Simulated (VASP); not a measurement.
The input files of a VASP run:

POSCAR:
```
Si
1
    0.0000000000     2.7155000000     2.7155000000
    2.7155000000     0.0000000000     2.7155000000
    2.7155000000     2.7155000000     0.0000000000
Si
2
Direct
 -0.0128889707   0.0128889707   0.0313017860
  0.2500000000   0.2500000000   0.2500000000
```

### INCAR
```
SYSTEM = Si
PREC = Accurate
ENCUT = 400
EDIFF = 1E-6
NELM = 100
ALGO = Normal
LREAL = .FALSE.
LASPH = .TRUE.
ISMEAR = 0
SIGMA = 0.05
GGA = PE
LWAVE = .FALSE.
LCHARG = .FALSE.
ISIF = 2
IBRON = 2
NSW = 10
POTIM = 0.5
ISYM = 0
```

KPOINTS:
```
Automatic mesh
0
Gamma
6 6 6
0 0 0
```

POTCAR, in this order: Si (PBE.64 set). Program: vasp_std.

What happens when VASP runs on this input?

There is a fault: IBRION is misspelt, so VASP ignores the line and takes its default. The run ends without an error. Against the sound run, the energy per atom (σ→0) rises by 0.057 eV/atom; the pressure goes up by 0.53 GPa; the largest force rises by 1.708 eV/Å.

**standard output**
```
...
 bond charge predicted
       N       E                     dE             d eps       ncg     rms          rms(c)
DAV:   1    -0.107081618779E+02   -0.50417E-03   -0.13128E-05  2088   0.236E-02    0.127E-03
DAV:   2    -0.107081619033E+02   -0.25437E-07   -0.40322E-07  1408   0.551E-03
      2 T=     4. E= -.10707595E+02 F= -.10708162E+02 E0= -.10708147E+02  EK= 0.56640E-03 SP= 0.00E+00 SK= 0.00E+00
 bond charge predicted
 prediction of wavefunctions
       N       E                     dE             d eps       ncg     rms          rms(c)
DAV:   1    -0.107091649361E+02   -0.10031E-02   -0.21053E-05  2440   0.296E-02    0.266E-03
DAV:   2    -0.107091649801E+02   -0.44027E-07   -0.81978E-07  1424   0.813E-03
      3 T=    12. E= -.10707596E+02 F= -.10709165E+02 E0= -.10709149E+02  EK= 0.15689E-02 SP= 0.00E+00 SK= 0.00E+00
 bond charge predicted
 prediction of wavefunctions
       N       E                     dE             d eps       ncg     rms          rms(c)
DAV:   1    -0.107106571980E+02   -0.14923E-02   -0.11192E-04  2032   0.689E-02    0.406E-03
DAV:   2    -0.107106575093E+02   -0.31129E-06   -0.36401E-06  2776   0.163E-02
      4 T=    24. E= -.10707597E+02 F= -.10710658E+02 E0= -.10710641E+02  EK= 0.30607E-02 SP= 0.00E+00 SK= 0.00E+00
 bond charge predicted
 prediction of wavefunctions
       N       E                     dE             d eps       ncg     rms          rms(c)
DAV:   1    -0.107126243312E+02   -0.19671E-02   -0.19841E-04  2032   0.917E-02    0.572E-03
DAV:   2    -0.107126248897E+02   -0.55844E-06   -0.64335E-06  2816   0.215E-02
      5 T=    39. E= -.10707598E+02 F= -.10712625E+02 E0= -.10712608E+02  EK= 0.50271E-02 SP= 0.00E+00 SK= 0.00E+00
 bond charge predicted
 prediction of wavefunctions
       N       E                     dE             d eps       ncg     rms          rms(c)
DAV:   1    -0.107150470070E+02   -0.24227E-02   -0.30551E-04  2048   0.114E-01    0.714E-03
DAV:   2    -0.107150478821E+02   -0.87512E-06   -0.98069E-06  2808   0.266E-02
      6 T=    58. E= -.10707599E+02 F= -.10715048E+02 E0= -.10715030E+02  EK= 0.74489E-02 SP= 0.00E+00 SK= 0.00E+00
 bond charge predicted
 prediction of wavefunctions
       N       E                     dE             d eps       ncg     rms          rms(c)
DAV:   1    -0.107179016678E+02   -0.28547E-02   -0.43540E-04  2056   0.136E-01    0.855E-03
DAV:   2    -0.107179029300E+02   -0.12622E-05   -0.13923E-05  2784   0.316E-02    0.391E-03
DAV:   3    -0.107179027771E+02    0.15290E-06   -0.29755E-07  1256   0.387E-03
      7 T=    80. E= -.10707600E+02 F= -.10717903E+02 E0= -.10717883E+02  EK= 0.10303E-01 SP= 0.00E+00 SK= 0.00E+00
 bond charge predicted
 prediction of wavefunctions
       N       E                     dE             d eps       ncg     rms          rms(c)
DAV:   1    -0.107211606210E+02   -0.32577E-02   -0.59735E-04  2056   0.159E-01    0.897E-03
DAV:   2    -0.107211624436E+02   -0.18227E-05   -0.19366E-05  2760   0.371E-02    0.385E-03
DAV:   3    -0.107211622969E+02    0.14674E-06   -0.25355E-07  1336   0.362E-03
      8 T=   105. E= -.10707602E+02 F= -.10721162E+02 E0= -.10721140E+02  EK= 0.13561E-01 SP= 0.00E+00 SK= 0.00E+00
 bond charge predicted
 prediction of wavefunctions
       N       E                     dE             d eps       ncg     rms          rms(c)
DAV:   1    -0.107247932616E+02   -0.36308E-02   -0.76745E-04  2056   0.181E-01    0.102E-02
DAV:   2    -0.107247955924E+02   -0.23308E-05   -0.24748E-05  2784   0.421E-02    0.438E-03
DAV:   3    -0.107247954006E+02    0.19176E-06   -0.36178E-07  1464   0.424E-03
      9 T=   133. E= -.10707603E+02 F= -.10724795E+02 E0= -.10724767E+02  EK= 0.17192E-01 SP= 0.00E+00 SK= 0.00E+00
 bond charge predicted
 prediction of wavefunctions
       N       E                     dE             d eps       ncg     rms          rms(c)
DAV:   1    -0.107287659144E+02   -0.39703E-02   -0.95707E-04  2056   0.202E-01    0.114E-02
DAV:   2    -0.107287687947E+02   -0.28803E-05   -0.30651E-05  2768   0.469E-02    0.493E-03
DAV:   3    -0.107287685456E+02    0.24909E-06   -0.51860E-07  1520   0.504E-03
     10 T=   164. E= -.10707605E+02 F= -.10728769E+02 E0= -.10728731E+02  EK= 0.21164E-01 SP= 0.00E+00 SK= 0.00E+00
 bond charge predicted
 prediction of wavefunctions
 wavefunctions rotated
```

File OUTCAR:
```
------------------------ aborting loop because EDIFF is reached ----------------------------------------
  FORCE on cell =-STRESS in cart. coord.  units (eV):
  Direction    XX          YY          ZZ          XY          YZ          ZX
  --------------------------------------------------------------------------------------
  Total        0.4578133      0.6604538      0.6901871      0.0875425      1.1300138      0.4473561
  in kB       18.3155327     26.4224811     27.6120070      3.5022753     45.2079591     17.8971779
  external PRESSURE =      24.1166736 kB  Pullay stress =       0.0000000 kB
  kinetic pressure (ideal gas correction) =      0.51 kB
  total pressure  =     24.63 kB
  Total+kin.    19.590      26.656      27.637       4.047      45.284      18.075
  volume of cell :       40.05
      direct lattice vectors                 reciprocal lattice vectors
     0.000000000  2.715500000  2.715500000    -0.184128153  0.184128153  0.184128153
     2.715500000  0.000000000  2.715500000     0.184128153 -0.184128153  0.184128153
     2.715500000  2.715500000  0.000000000     0.184128153  0.184128153 -0.184128153
 POSITION                                       TOTAL-FORCE (eV/Angst)
 -----------------------------------------------------------------------------------
      0.11407      2.76296      2.71465        -1.402246     -0.594295     -0.166688
      1.36368      1.36029      1.35860         1.402263      0.594286      0.166685
 -----------------------------------------------------------------------------------
    total drift:                                0.000017     -0.000008     -0.000003
  FREE ENERGIE OF THE ION-ELECTRON SYSTEM (eV)
  ---------------------------------------------------
  free  energy   TOTEN  =       -10.7287685456 eV

  energy  without entropy=      -10.7286930277  energy(sigma->0) =      -10.72873079
  ENERGY OF THE ELECTRON-ION-THERMOSTAT SYSTEM (eV)
  ---------------------------------------------------
% ion-electron   TOTEN  =       -10.728769  see above
  kinetic energy EKIN   =         0.021164
  kin. lattice  EKIN_LAT=         0.000000  (temperature  163.73 K)
  nose potential ES     =         0.000000
  nose kinetic   EPS    =         0.000000
  ---------------------------------------------------
  total energy   ETOTAL =       -10.707605 eV
```
(Selected blocks of OUTCAR.)

To mend it, set IBRION = 2, set NSW = 40, set EDIFFG = -0.01, remove IBRON, remove POTIM, remove ISYM.

The mended run (PBE GGA, plane waves, VASP's PBE PAW potentials (set 64)) converges, and its OSZICAR ends with
```
   6 F= -.10820771E+02 E0= -.10820771E+02  d E =-.214951E-02
```

The compound is Si in the diamond structure. The cell was not relaxed at this level, atoms are displaced from their ideal sites.
